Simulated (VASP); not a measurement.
Computed with PBE GGA, VASP's PBE PAW potentials (set 64) (plane waves; VASP).

The cell is one generated arrangement of a Si–Ge alloy on the diamond lattice, a 2×2×2 supercell of the primitive cell. The primitive cell's X and L points fold onto Γ here, so band edges that both lie at Γ don't show that the alloy's gap is direct.

Input for VASP

### INCAR
```
# general
SYSTEM   =  Ge12Si4
PREC     =  Accurate
ENCUT    =  400
LREAL    =  Auto
LASPH    =  .TRUE.

# electronic loop
EDIFF    =  1E-6
NELM     =  100
ALGO     =  Normal
LMAXMIX  =  4

# smearing
ISMEAR   =  0
SIGMA    =  0.05

# functional
GGA      =  PE

# output
LWAVE    =  .TRUE.
LCHARG   =  .FALSE.
```

**KPOINTS**
```
Automatic mesh
0
Gamma
4 4 4
0 0 0
```

File POSCAR:
```
Ge12Si4
1
    0.0000000000     5.6690185216     5.6690185216
    5.6689473981     0.0000938153     5.6689247063
    5.6689473981     5.6689247063     0.0000938153
Si Ge
4 12
Direct
  0.0000637033   0.9999362967   0.9999362967
  0.1294478079   0.6235673205   0.6235673205
  0.4968440498   0.5031559502   0.5031559502
  0.6234175511   0.6235673205   0.6235673205
  0.1233935229   0.1233100620   0.1233100620
  0.0015991336   0.9949971323   0.5017935143
  0.1233805494   0.1232599633   0.6299789379
  0.0015991336   0.5017935143   0.9949971323
  0.1233805494   0.6299789379   0.1232599633
  0.9967212526   0.5032787474   0.5032787474
  0.5000933998   0.9999066002   0.9999066002
  0.6299863530   0.1233100620   0.1233100620
  0.5016102198   0.9949971323   0.5017935143
  0.6234262769   0.1296672156   0.6234802307
  0.5016102198   0.5017935143   0.9949971323
  0.6234262769   0.6234802307   0.1296672156
```

POTCAR, in this order: Si Ge_d (PBE.64 set). Program: vasp_std.

Output

OSZICAR:
```
       N       E                     dE             d eps       ncg     rms          rms(c)
DAV:   1     0.244820661049E+04    0.24482E+04   -0.67649E+04  4766   0.366E+03
DAV:   2     0.440891580756E+03   -0.20073E+04   -0.19441E+04  3960   0.102E+03
DAV:   3    -0.231079714428E+02   -0.46400E+03   -0.44367E+03  4222   0.250E+02
DAV:   4    -0.741341767251E+02   -0.51026E+02   -0.49824E+02  4566   0.908E+01
DAV:   5    -0.763169451349E+02   -0.21828E+01   -0.21620E+01  4588   0.204E+01    0.100E+01
DAV:   6    -0.758688376044E+02    0.44811E+00   -0.88702E-01  5650   0.458E+00    0.582E+00
DAV:   7    -0.756041819177E+02    0.26466E+00   -0.55509E-01  4430   0.504E+00    0.502E-01
DAV:   8    -0.756155602275E+02   -0.11378E-01   -0.74048E-02  4546   0.547E+00    0.333E-01
DAV:   9    -0.756197608085E+02   -0.42006E-02   -0.16203E-02  6070   0.150E+00    0.182E-01
DAV:  10    -0.756212254188E+02   -0.14646E-02   -0.38308E-03  4320   0.483E-01    0.741E-02
DAV:  11    -0.756217214453E+02   -0.49603E-03   -0.10816E-03  4318   0.584E-01    0.280E-02
DAV:  12    -0.756217498514E+02   -0.28406E-04   -0.11348E-04  4728   0.315E-01    0.147E-02
DAV:  13    -0.756217632817E+02   -0.13430E-04   -0.53917E-05  6022   0.129E-01    0.348E-03
DAV:  14    -0.756217704225E+02   -0.71408E-05   -0.66141E-05  4496   0.691E-02    0.310E-03
DAV:  15    -0.756217709520E+02   -0.52950E-06   -0.68975E-06  3510   0.422E-02
   1 F= -.75621771E+02 E0= -.75621753E+02  d E =-.364963E-04
```

OUTCAR:
```
------------------------ aborting loop because EDIFF is reached ----------------------------------------
  FORCE on cell =-STRESS in cart. coord.  units (eV):
  Direction    XX          YY          ZZ          XY          YZ          ZX
  --------------------------------------------------------------------------------------
  Total       -0.0163556     -0.0208268     -0.0208268      0.0000000     -0.0529520      0.0000000
  in kB       -0.0719190     -0.0915796     -0.0915796      0.0000000     -0.2328407      0.0000000
  external PRESSURE =      -0.0850261 kB  Pullay stress =       0.0000000 kB
  volume of cell :      364.36
      direct lattice vectors                 reciprocal lattice vectors
     0.000000000  5.669018522  5.669018522    -0.088199795  0.088198689  0.088198689
     5.668947398  0.000093815  5.668924706     0.088199795 -0.088201608  0.088201608
     5.668947398  5.668924706  0.000093815     0.088199795  0.088201608 -0.088201608
 POSITION                                       TOTAL-FORCE (eV/Angst)
 -----------------------------------------------------------------------------------
     11.33717      5.66902      5.66902        -0.005343     -0.000000     -0.000000
      7.06994      4.26886      4.26886        -0.009770      0.003441      0.003441
      5.70473      5.66902      5.66902         0.010858      0.000000      0.000000
      7.06994      7.06918      7.06918        -0.009770     -0.003441     -0.003441
      1.39808      1.39857      1.39857         0.005677      0.000167      0.000167
      8.48523      2.85379      5.64968        -0.000650      0.004141     -0.002887
      4.27007      4.27076      1.39826        -0.000369     -0.004311      0.004311
      8.48523      5.64968      2.85379        -0.000650     -0.002887      0.004141
      4.27007      1.39826      4.27076        -0.000369      0.004311     -0.004311
      5.70612      8.50353      8.50353         0.003820      0.000000     -0.000000
     11.33684      8.50353      8.50353        -0.000940      0.000000     -0.000000
      1.39808      4.27045      4.27045         0.005677     -0.000167     -0.000167
      8.48523      5.68836      8.48425        -0.000650      0.002887     -0.004141
      4.26955      7.06869      4.26935         0.001563     -0.008236      0.008236
      8.48523      8.48425      5.68836        -0.000650     -0.004141      0.002887
      4.26955      4.26935      7.06869         0.001563      0.008236     -0.008236
 -----------------------------------------------------------------------------------
    total drift:                               -0.002666      0.000001      0.000005
  FREE ENERGIE OF THE ION-ELECTRON SYSTEM (eV)
  ---------------------------------------------------
  free  energy   TOTEN  =       -75.6217709520 eV

  energy  without entropy=      -75.6217344557  energy(sigma->0) =      -75.62175270
```
(Selected blocks of OUTCAR.)

File OUTCAR:
```
 val. band max:        4.8516933717   @ k =   0.0000   0.0000   0.0000

 cond. band min:       5.0325710333   @ k =   0.0000   0.0000   0.0000


 Fermi energy:         4.9420742639

 k-point     1 :       0.0000    0.0000    0.0000
  band No.  band energies     occupation
      1     -19.8129      2.00000
      2     -19.8058      2.00000
      3     -19.8038      2.00000
      4     -19.8037      2.00000
      5     -19.7995      2.00000
      6     -19.7953      2.00000
      7     -19.7951      2.00000
      8     -19.7829      2.00000
      9     -19.7792      2.00000
     10     -19.7679      2.00000
     11     -19.7596      2.00000
     12     -19.7492      2.00000
     13     -19.7491      2.00000
     14     -19.7456      2.00000
     15     -19.7359      2.00000
     16     -19.7338      2.00000
     17     -19.7184      2.00000
     18     -19.7136      2.00000
     19     -19.7132      2.00000
     20     -19.7088      2.00000
     21     -19.7078      2.00000
     22     -19.7001      2.00000
     23     -19.6925      2.00000
     24     -19.6872      2.00000
     25     -19.6846      2.00000
     26     -19.6776      2.00000
     27     -19.6688      2.00000
     28     -19.6624      2.00000
     29     -19.6597      2.00000
     30     -19.6429      2.00000
     31     -19.6382      2.00000
     32     -19.6338      2.00000
     33     -19.6296      2.00000
     34     -19.6293      2.00000
     35     -19.6284      2.00000
     36     -19.6153      2.00000
     37     -19.6077      2.00000
     38     -19.6057      2.00000
     39     -19.5989      2.00000
     40     -19.5978      2.00000
     41     -19.5869      2.00000
     42     -19.5831      2.00000
     43     -19.5814      2.00000
     44     -19.5805      2.00000
     45     -19.5743      2.00000
     46     -19.5713      2.00000
     47     -19.5698      2.00000
     48     -19.5619      2.00000
     49     -19.5551      2.00000
     50     -19.5510      2.00000
     51     -19.5467      2.00000
...
```
